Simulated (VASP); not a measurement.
# Ga2SO6 (Fm-3m) in VASP: relaxation of cell and atoms with PBE

Aim: the relaxation of cell and atoms of Ga2SO6 with PBE.

All numbers are computed with VASP 6.6.1; they aren't measurements. Logs are shortened: lines on timing, memory, paths and dates and some standing lists are left out, and cuts for length are marked.

## (1) The cell of the first run

Symmetry: Fm-3m, No. 225, cubic system. Conventional cell: a = 7.445 Å, b = 7.445 Å, c = 7.445 Å, α = 90.00°, β = 90.00°, γ = 90.00°. Around Ga (site symmetry -43m) lie 12 O at 2.63 Å. Around S (site symmetry m-3m) lie 6 O at 1.77 Å. O (site symmetry 4mm) is surrounded by 1 S at 1.77 Å.

The cell was built by a generator and needn't be a form met in nature.

## (2) Relaxation of cell and atoms, PBE (species swapped into the K2PtCl6 type (Fm-3m, No. 225))

INCAR reads:

```
SYSTEM = Ga2SO6
ALGO = Normal ; EDIFF = 1E-7
EDIFFG = -0.04 ; ENCUT = 600
GGA = PE ; IBRION = 2
ISIF = 3 ; ISMEAR = 0
LASPH = .True. ; LCHARG = .False.
LREAL = .False. ; LWAVE = .False.
NELM = 60 ; NSW = 90
PREC = Accurate ; SIGMA = 0.1
```

KPOINTS reads:

```
k-points
0
Gamma
  4 4 4
  0 0 0
```

POSCAR reads:

```
Ga2SO6
1.0
    0.0000000000      3.7226485700      3.7226485700
    3.7226485700      0.0000000000      3.7226485700
    3.7226485700      3.7226485700      0.0000000000
Ga S O
2 1 6
Direct
    0.2500000000      0.2500000000      0.2500000000
    0.7500000000      0.7500000000      0.7500000000
    0.0000000000      0.0000000000      0.0000000000
    0.7616770900      0.2383229100      0.7616770900
    0.2383229100      0.2383229100      0.7616770900
    0.7616770900      0.7616770900      0.2383229100
    0.2383229100      0.7616770900      0.2383229100
    0.2383229100      0.7616770900      0.7616770900
    0.7616770900      0.2383229100      0.2383229100
```

Potentials or basis: VASP PAW PBE potentials, release 64 (Ga_d, S, O).

The run is started by

```sh
> cat potpaw_PBE.64/Ga_d/POTCAR potpaw_PBE.64/S/POTCAR potpaw_PBE.64/O/POTCAR > POTCAR
> mpirun -np 1 vasp_std > vasp.out
```

OUTCAR:

```text
SYSTEM = Ga2SO6
   EDIFF = 1E-7
   EDIFFG = -0.04
   ENCUT = 600
   GGA = PE
   IBRION = 2
   ISIF = 3
   ISMEAR = 0
   LASPH = .True.
   LREAL = .False.
   NELM = 60
   NSW = 90
   PREC = Accurate

 ion  position               nearest neighbor table
   1  0.250  0.250  0.250-
   2  0.750  0.750  0.750-
   3  0.000  0.000  0.000-   4 1.77   5 1.77   6 1.77   7 1.77   8 1.77   9 1.77
   4  0.762  0.238  0.762-   3 1.77
   5  0.238  0.238  0.762-   3 1.77
   6  0.762  0.762  0.238-   3 1.77
   7  0.238  0.762  0.238-   3 1.77
   8  0.238  0.762  0.762-   3 1.77
   9  0.762  0.238  0.238-   3 1.77

  LATTYP: Found a face centered cubic cell.
 ALAT       =     7.4452971400

  Lattice vectors:

 A1 = (   0.0000000000,   3.7226485700,   3.7226485700)
 A2 = (   3.7226485700,   0.0000000000,   3.7226485700)
 A3 = (   3.7226485700,   3.7226485700,   0.0000000000)

Analysis of symmetry for initial positions (statically):
=====================================================================
 Subroutine PRICEL returns:
 Original cell was already a primitive cell.

 Routine SETGRP: Setting up the symmetry group for a
 face centered cubic supercell.

 Subroutine GETGRP returns: Found 48 space group operations
 (whereof 48 operations were pure point group operations)
 out of a pool of 48 trial point group operations.

The static configuration has the point symmetry O_h .

Analysis of symmetry for dynamics (positions and initial velocities):
=====================================================================
 Subroutine PRICEL returns:
 Original cell was already a primitive cell.

 Routine SETGRP: Setting up the symmetry group for a
 face centered cubic supercell.

 Subroutine GETGRP returns: Found 48 space group operations
 (whereof 48 operations were pure point group operations)
 out of a pool of 48 trial point group operations.

The dynamic configuration has the point symmetry O_h .

 Subroutine INISYM returns: Found 48 space group operations
 (whereof 48 operations are pure point group operations),
 and found     1 'primitive' translations

----------------------------------------------------------------------------------------

                                     Primitive cell

  volume of cell :     103.1778

  direct lattice vectors                    reciprocal lattice vectors
     0.000000000  3.722648570  3.722648570    -0.134312974  0.134312974  0.134312974
[... 73 lines left out ...]
 SYSTEM =  Ga2SO6
   PREC   = accura    normal or accurate (medium, high low for compatibility)
   ISTART =      0    job   : 0-new  1-cont  2-samecut
   ICHARG =      2    charge: 1-file 2-atom 10-const
   ISPIN  =      1    spin polarized calculation?
   LNONCOLLINEAR =      F non collinear calculations
   LSORBIT =      F    spin-orbit coupling
   LASPH  =      T    aspherical Exc in radial PAW
   ENCUT  =  600.0 eV  44.10 Ry    6.64 a.u.  10.51 10.51 10.51*2*pi/ulx,y,z
   NELM   =     60;   NELMIN=  2; NELMDL= -5     # of ELM steps
   EDIFF  = 0.1E-06   stopping-criterion for ELM
   LREAL  =      F    real-space projection
   EDIFFG = -.4E-01   stopping-criterion for IOM
   NSW    =     90    number of steps for IOM
   IBRION =      2    ionic relax: 0-MD 1-quasi-New 2-CG
   NFREE  =      1    steps in history (QN), initial steepest desc. (CG)
   ISIF   =      3    stress and relaxation
   ISYM   =      2    0-nonsym 1-usesym 2-fastsym
   POTIM  = 0.5000    time-step for ionic-motion
   TEBEG  =    0.0;   TEEND  =   0.0 temperature during run
   PSTRESS=    0.0 pullay stress
   NELECT =      68.0000    total number of electrons
   NUPDOWN=      -1.0000    fix difference up-down
   EMIN   =  10.00;   EMAX   =-10.00  energy-range for DOS
   EFERMI =   0.00;   METHOD = LEGACY
   ISMEAR =     0;   SIGMA  =   0.10  broadening in eV -4-tet -1-fermi 0-gaus
   EFERMI_NEDOS =   21; number of points for ismear=-14 and -15
   IALGO  =     38    algorithm
   IMIX   =      4    mixing-type and parameters
     AMIX     =   0.40;   BMIX     =  1.00
     AMIX_MAG =   1.60;   BMIX_MAG =  1.00
  volume/ion in A,a.u.               =      11.46        77.36
  Fermi-wavevector in a.u.,A,eV,Ry     =   1.424675  2.692245 27.615724  2.029698
  Thomas-Fermi vector in A             =   2.545141
   LORBIT       =      0    0 simple, 1 ext, 2 COOP (PROOUT), +10 PAW based schemes
   GGA     = PE    functional components
   LHFCALC =     F    Hartree Fock is set to
   AEXX    =    0.0000 exact exchange contribution
   IVDW    =     0    specifies the selected vdW correction
   LEPSILON=     F    determine dielectric tensor
   LRPA    =     F    only Hartree local field effects (RPA)
 conjugate gradient relaxation of ions
 non-spin polarized calculation
 Gauss-broadening in eV      SIGMA  =   0.10
  energy-cutoff  :      600.00
  volume of cell :      103.18
 maximum number of plane-waves:      3479
   NGX = 21   NGY = 21   NGZ = 21

--------------------------------------- Ionic step        1  -------------------------------------------

 number of electron      68.0000039 magnetization

 Free energy of the ion-electron system (eV)
  ---------------------------------------------------
  ext. energy  EPLUGINS =         0.00000000
  ---------------------------------------------------
  free energy    TOTEN  =       -42.69384521 eV

  energy without entropy =      -42.66203852  energy(sigma->0) =      -42.67794186

------------------------ aborting loop because EDIFF is reached ----------------------------------------

  FORCE on cell =-STRESS in cart. coord.  units (eV):
  Direction    XX          YY          ZZ          XY          YZ          ZX
  --------------------------------------------------------------------------------------
  -------------------------------------------------------------------------------------
  Total      -14.1434454    -14.1434454    -14.1434454     -0.0000000      0.0000000     -0.0000000
  in kB     -219.6239439   -219.6239439   -219.6239439     -0.0000000      0.0000000     -0.0000000
  external PRESSURE =    -219.6239439 kB  Pullay stress =       0.0000000 kB
[... 288 lines left out ...]
--------------------------------------- Ionic step        8  -------------------------------------------

 number of electron      68.0000002 magnetization

 Free energy of the ion-electron system (eV)
  ---------------------------------------------------
  ext. energy  EPLUGINS =         0.00000000
  ---------------------------------------------------
  free energy    TOTEN  =       -44.33623916 eV

  energy without entropy =      -44.32233722  energy(sigma->0) =      -44.32928819

 E-fermi :   5.4594     XC(G=0): -11.9947

 val. band max:        5.4257375051   @ k =   0.2500   0.0000   0.0000
 cond. band min:       5.6443170888   @ k =   0.5000   0.5000   0.0000
 fundamental gap:      0.2185795837
 Fermi energy:         5.4593903995

 k-point     1 :       0.0000    0.0000    0.0000
  band No.  band energies     occupation
      1     -18.2633      2.00000
      2     -13.7062      2.00000
      3     -13.7062      2.00000
      4     -13.7062      2.00000
      5     -11.6729      2.00000
      6     -11.6729      2.00000
[... 369 lines left out ...]
  FREE ENERGIE OF THE ION-ELECTRON SYSTEM (eV)
  ---------------------------------------------------
  free  energy   TOTEN  =       -44.3362391567 eV

  energy  without entropy=      -44.3223372186  energy(sigma->0) =      -44.32928819

 reached required accuracy - stopping structural energy minimisation
```

OSZICAR:

```text
N       E                     dE             d eps       ncg     rms          rms(c)
DAV:   1     0.838329773638E+03    0.83833E+03   -0.36256E+04   760   0.280E+03
DAV:   2     0.953319687712E+02   -0.74300E+03   -0.71489E+03   736   0.765E+02
DAV:   3    -0.419307035003E+02   -0.13726E+03   -0.13106E+03   712   0.224E+02
[... 97 lines left out ...]
DAV:   5    -0.443362427368E+02    0.20112E-04   -0.21460E-05   832   0.300E-02    0.854E-03
DAV:   6    -0.443362396696E+02    0.30672E-05   -0.40003E-06   848   0.197E-02    0.475E-03
DAV:   7    -0.443362394622E+02    0.20733E-06   -0.37675E-07   616   0.621E-03    0.134E-03
DAV:   8    -0.443362392070E+02    0.25525E-06   -0.22421E-07   464   0.334E-03    0.519E-04
DAV:   9    -0.443362391567E+02    0.50236E-07   -0.39971E-08   384   0.172E-03
   8 F= -.44336239E+02 E0= -.44329288E+02  d E =-.398110E-03
```

It took 3.8 min on 1 thread of Intel Xeon 6975P-C (Granite Rapids), shared host; peak memory 0.29 GiB.

What came out:

```
Free energy                            : -44.3362 eV
Relaxed volume                         : 9.47 Å³/atom
Relaxed cell                           : a = 4.940 Å, b = 4.940 Å, c = 4.940 Å, α = 60.00°, β = 60.00°, γ = 60.00°
Space group after relaxing (to 0.05 Å) : Fm-3m (No. 225)
Energy gained by relaxing              : 182.5 meV/atom
Ionic steps                            : 8
Pressure after relaxing                : 0.0 GPa
Band gap on the k mesh                 : none (metal or under the smearing width)
```

Forces on the atoms (eV/Å):
```
Ga   0.000  0.000  0.000
Ga   0.000  0.000  0.000
S    0.000  0.000  0.000
O    0.000  0.003  0.000
O    0.000  0.000 -0.003
O    0.000  0.000  0.003
O    0.000 -0.003  0.000
O    0.003  0.000  0.000
O   -0.003  0.000  0.000
```

The path:
```csv
step,energy change (eV),largest force (eV/Å),pressure (GPa),volume (Å³)
1,0.0000,2.2138,-21.96,103.18
2,-0.2380,5.0883,26.67,81.45
3,-1.5002,0.6121,-4.27,90.40
4,-1.5015,0.6992,-3.70,90.16
5,-1.6307,0.1593,-1.57,86.69
6,-1.6420,0.0608,-0.46,85.40
7,-1.6415,0.0858,0.73,84.97
8,-1.6424,0.0026,0.01,85.23
```

Final structure:
```
Ga S O
1.0
     0.00000    3.49292    3.49292
     3.49292    0.00000    3.49292
     3.49292    3.49292    0.00000
Ga S O
2 1 6
Direct
  0.25000 0.25000 0.25000
  0.75000 0.75000 0.75000
  0.00000 0.00000 0.00000
  0.76438 0.23562 0.76438
  0.23562 0.23562 0.76438
  0.76438 0.76438 0.23562
  0.23562 0.76438 0.23562
  0.23562 0.76438 0.76438
  0.76438 0.23562 0.23562
```

Caveat: the k mesh is coarse (spacing up to 0.37 Å⁻¹), so the values aren't converged; the volume moved by over 15 % at a fixed basis, so the end points are rough.
